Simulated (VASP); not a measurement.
MgCd2Te3, 6 atoms in the cell. It takes space group P-3m1 (No. 164, trigonal). The conventional cell has a = 4.281 Å, b = 4.281 Å, c = 10.511 Å, α = 90.00°, β = 90.00°, γ = 120.00°. Mg (site symmetry -3m) has 6 Te at 2.97 Å as nearest neighbours. Cd (site symmetry 3m) is surrounded by 6 Te at 3.05 to 3.07 Å. Te (site symmetry -3m) is surrounded by 6 Cd at 3.05 Å. Around Te (site symmetry 3m) lie 3 Mg at 2.97 Å and 3 Cd at 3.07 Å. The cell was built by a generator and needn't be a form met in nature.

| Item | Value |
| --- | --- |
| Program | VASP 6.6.1 |
| Task | relaxation of cell and atoms |
| Functional | PBE |
| Potentials or basis | VASP PAW PBE potentials, release 64 (Mg, Cd, Te) |
| Cutoff | 520 eV |
| k mesh | 4 × 4 × 2 |
| Occupations | gaussian, width 0.15 eV |
| Spin | no spin polarisation |
| Further INCAR settings | PREC = Normal; ALGO = Fast; EDIFF = 0.0001; IBRION = 2; EDIFFG = -0.08; NSW = 24; ISIF = 3 |

Potentials or basis: VASP PAW PBE potentials, release 64 (Mg, Cd, Te).

Run with:

```console
$ cat potpaw_PBE.64/Mg/POTCAR potpaw_PBE.64/Cd/POTCAR potpaw_PBE.64/Te/POTCAR > POTCAR
$ mpirun -np 1 vasp_std > vasp.out
```

Hardware: 1 thread of Intel(R) Xeon(R) 6975P-C (Granite Rapids) (shared host).

**Question.** Estimate the wall time of this run.

**Answer.** Wall time 45 s on 1 thread of Intel(R) Xeon(R) 6975P-C (Granite Rapids), with other jobs on the host, peak memory 0.21 GiB. Counts: scf iterations 35, k points 8, ion steps 7.
